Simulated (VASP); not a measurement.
Data:

```xyz
64
Lattice="10.9371 0.0000 0.0000 0.0000 10.9371 0.0000 0.0000 0.0000 10.9371" Properties=species:S:1:pos:R:3 pbc="T T T"
Si     5.4685     0.0000     0.0000
Si     6.8357     1.3671     1.3671
Si     8.2028     2.7343     0.0000
Si     9.5699     4.1014     1.3671
Si     8.2028     0.0000     2.7343
Si     9.5699     1.3671     4.1014
Si     0.0000     0.0000     0.0000
Si     1.3671     1.3671     1.3671
Si     2.7343     2.7343     0.0000
Si     4.1014     4.1014     1.3671
Si     5.4685     5.4685     0.0000
Si     6.8357     6.8357     1.3671
Si     8.2028     8.2028     0.0000
Si     9.5699     9.5699     1.3671
Si     2.7343     0.0000     2.7343
Si     4.1014     1.3671     4.1014
Si     5.4685     2.7343     2.7343
Si     6.7872     4.0651     4.1160
Si     8.2028     5.4685     2.7343
Si     9.5699     6.8357     4.1014
Si     5.4685     0.0000     5.4685
Si     6.8357     1.3671     6.8357
Si     8.2028     2.7343     5.4685
Si     9.5699     4.1014     6.8357
Si     8.2028     0.0000     8.2028
Si     9.5699     1.3671     9.5699
Si     0.0000     5.4685     0.0000
Si     1.3671     6.8357     1.3671
Si     2.7343     8.2028     0.0000
Si     4.1014     9.5699     1.3671
Si     0.0000     2.7343     2.7343
Si     1.3671     4.1014     4.1014
Si     2.7343     5.4685     2.7343
Si     4.0546     6.8053     4.0775
Si     5.4685     8.2028     2.7343
Si     6.8357     9.5699     4.1014
Si     0.0000     0.0000     5.4685
Si     1.3671     1.3671     6.8357
Si     2.7343     2.7343     5.4685
Si     4.1371     4.0521     6.7979
Si     6.8644     6.8057     6.8299
Si     8.2028     8.2028     5.4685
Si     9.5699     9.5699     6.8357
Si     2.7343     0.0000     8.2028
Si     4.1014     1.3671     9.5699
Si     5.4685     2.7343     8.2028
Si     6.8357     4.1014     9.5699
Si     8.2028     5.4685     8.2028
Si     9.5699     6.8357     9.5699
Si     0.0000     8.2028     2.7343
Si     1.3671     9.5699     4.1014
Si     0.0000     5.4685     5.4685
Si     1.3671     6.8357     6.8357
Si     2.7343     8.2028     5.4685
Si     4.1014     9.5699     6.8357
Si     0.0000     2.7343     8.2028
Si     1.3671     4.1014     9.5699
Si     2.7343     5.4685     8.2028
Si     4.1014     6.8357     9.5699
Si     5.4685     8.2028     8.2028
Si     6.8357     9.5699     9.5699
Si     0.0000     8.2028     8.2028
Si     1.3671     9.5699     9.5699
C      5.4475     5.4726     5.4297
```
Cell charge +1.

All values below come from PBE GGA, VASP's PBE PAW potentials (set 64) (plane waves; VASP). Numerical set-up: PREC = Normal, LREAL = Auto, ISYM = 0, NELECT = 255.0, EDIFF = 1E-5, 400 eV cut-off, 1×1×1 Γ-centred mesh, Gaussian smearing of 0.050 eV, potentials Si C. Starting moments (MAGMOM): 64*0.0156. The cell's moment is fixed (NUPDOWN = 1).

The cell is charged, with a uniform compensating background. The supercell is sampled at Γ alone, which is coarse: total energies, pressure and levels can be off, energies of defects by several tenths of an eV.

Q: The ions are relaxed. What does this cell relax into?

A: 
```xyz
64
Lattice="10.9371 0.0000 0.0000 0.0000 10.9371 0.0000 0.0000 0.0000 10.9371" Properties=species:S:1:pos:R:3 pbc="T T T"
Si     5.4669    10.9324    10.9319
Si     6.8328     1.3958     1.3972
Si     8.1981     2.7324     0.0013
Si     9.5425     4.1068     1.3989
Si     8.1972    10.9368     2.7331
Si     9.5398     1.3983     4.1079
Si    10.9340    10.9337    10.9331
Si     1.3679     1.3670     1.3682
Si     2.7328     2.7316    10.9286
Si     4.1009     4.1001     1.3713
Si     5.4648     5.4643    10.9320
Si     6.8400     6.8392     1.3742
Si     8.1988     8.1976    10.9307
Si     9.5730     9.5723     1.3692
Si     2.7321    10.9271     2.7321
Si     4.1009     1.3698     4.1006
Si     5.4597     2.7904     2.7910
Si     6.6421     4.2920     4.2932
Si     8.1353     5.4690     2.7939
Si     9.5664     6.8385     4.1009
Si     5.4650    10.9319     5.4645
Si     6.8416     1.3703     6.8413
Si     8.1344     2.7937     5.4717
Si     9.5677     4.1001     6.8393
Si     8.2003    10.9276     8.1992
Si     9.5729     1.3686     9.5728
Si    10.9332     5.4663    10.9316
Si     1.3969     6.8323     1.3961
Si     2.7337     8.1965    10.9365
Si     4.1072     9.5405     1.3975
Si    10.9291     2.7316     2.7331
Si     1.3718     4.0999     4.1018
Si     2.7908     5.4590     2.7901
Si     4.2922     6.6418     4.2927
Si     5.4700     8.1347     2.7936
Si     6.8389     9.5653     4.1021
Si    10.9326    10.9335     5.4665
Si     1.3984     1.3959     6.8328
Si     2.7929     2.7903     5.4596
Si     4.2959     4.2915     6.6415
Si     6.6440     6.6406     6.6411
Si     8.1381     8.1364     5.4595
Si     9.5434     9.5399     6.8326
Si     2.7341    10.9366     8.1973
Si     4.1081     1.3980     9.5410
Si     5.4732     2.7926     8.1348
Si     6.8402     4.1009     9.5673
Si     8.1373     5.4581     8.1362
Si     9.5409     6.8320     9.5412
Si     0.0008     8.1969     2.7322
Si     1.3971     9.5409     4.1077
Si    10.9331     5.4644     5.4640
Si     1.3742     6.8382     6.8410
Si     2.7934     8.1346     5.4705
Si     4.1023     9.5648     6.8394
Si     0.0018     2.7320     8.1972
Si     1.3996     4.1066     9.5411
Si     2.7963     5.4684     8.1338
Si     4.1023     6.8385     9.5652
Si     5.4616     8.1350     8.1352
Si     6.8329     9.5392     9.5419
Si    10.9311     8.1973     8.1989
Si     1.3694     9.5721     9.5733
C      5.4624     5.4621     5.4602
```
Cell charge +1. The cell ends with 1.00 μB, on the first 30 sites 0.01 0.01 0.01 0.01 0.01 0.01 0.01 0.01 0.01 0.01 0.01 0.01 0.01 0.01 0.01 0.01 0.01 0.01 0.01 0.01 0.01 0.01 0.01 0.01 0.01 0.01 0.01 0.01 0.01 0.01 μB.

Q: How much energy does the relaxation gain?

A: The energy (σ→0) changes by -30.8 meV/atom, in 12 ionic steps.

The cell is a supercell with a defect, built from Si (diamond): C_Si, charge +1.
